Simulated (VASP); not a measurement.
Input:

```
CELL_PARAMETERS angstrom
      5.85751     0.00000     0.40773
      0.00000     6.49047     0.00000
     -0.61743     0.00000     8.46533
ATOMIC_POSITIONS crystal
  Ge 0.24986 0.00066 0.00012
  Ge 0.75014 0.50066 0.49988
  Ge 0.75014 0.99934 0.99988
  Ge 0.24986 0.49934 0.50012
  S  0.99879 0.30877 0.36616
  S  0.00121 0.80877 0.13384
  S  0.00121 0.69123 0.63384
  S  0.99879 0.19123 0.86616
  S  0.49862 0.68798 0.36376
  S  0.50138 0.18798 0.13624
  S  0.50138 0.31202 0.63624
  S  0.49862 0.81202 0.86376
```

These are PBEsol GGA, VASP's PBE PAW potentials (set 64) (plane waves; VASP 6.6.1) values and carry that method's errors. Numerical set-up: 400 eV cut-off, 4×4×3 Γ-centred mesh, tetrahedra with Blöchl corrections, potentials Ge_d S.

The cores are frozen, which limits the accuracy of field gradients.

Question: Give the principal components of the electric field gradient (V/Å²), ordered |Vzz| ≥ |Vxx| ≥ |Vyy|, and the asymmetry η at each nucleus.

Answer: 
```json
[
 {"atom": "Ge1", "Vxx": "18.6", "Vyy": "5.7", "Vzz": "-24.3", "η": "0.53"},
 {"atom": "Ge2", "Vxx": "18.6", "Vyy": "5.7", "Vzz": "-24.3", "η": "0.53"},
 {"atom": "Ge3", "Vxx": "18.6", "Vyy": "5.7", "Vzz": "-24.3", "η": "0.53"},
 {"atom": "Ge4", "Vxx": "18.6", "Vyy": "5.7", "Vzz": "-24.3", "η": "0.53"},
 {"atom": "S5", "Vxx": "134.3", "Vyy": "37.7", "Vzz": "-171.9", "η": "0.56"},
 {"atom": "S6", "Vxx": "134.3", "Vyy": "37.7", "Vzz": "-171.9", "η": "0.56"},
 {"atom": "S7", "Vxx": "134.3", "Vyy": "37.7", "Vzz": "-171.9", "η": "0.56"},
 {"atom": "S8", "Vxx": "134.3", "Vyy": "37.7", "Vzz": "-171.9", "η": "0.56"},
 {"atom": "S9", "Vxx": "134.9", "Vyy": "37.1", "Vzz": "-172.0", "η": "0.57"},
 {"atom": "S10", "Vxx": "134.9", "Vyy": "37.1", "Vzz": "-172.0", "η": "0.57"},
 {"atom": "S11", "Vxx": "134.9", "Vyy": "37.1", "Vzz": "-172.0", "η": "0.57"},
 {"atom": "S12", "Vxx": "134.9", "Vyy": "37.1", "Vzz": "-172.0", "η": "0.57"}
]
```

The structure was generated: GeS2 was put into the baddeleyite type (P2_1/c), which need not be its known phase. It was relaxed first, which changed the volume by +63 % and took it out of that type: in the cell above, each Ge has four S neighbours in a tetrahedron and each S bridges two Ge.
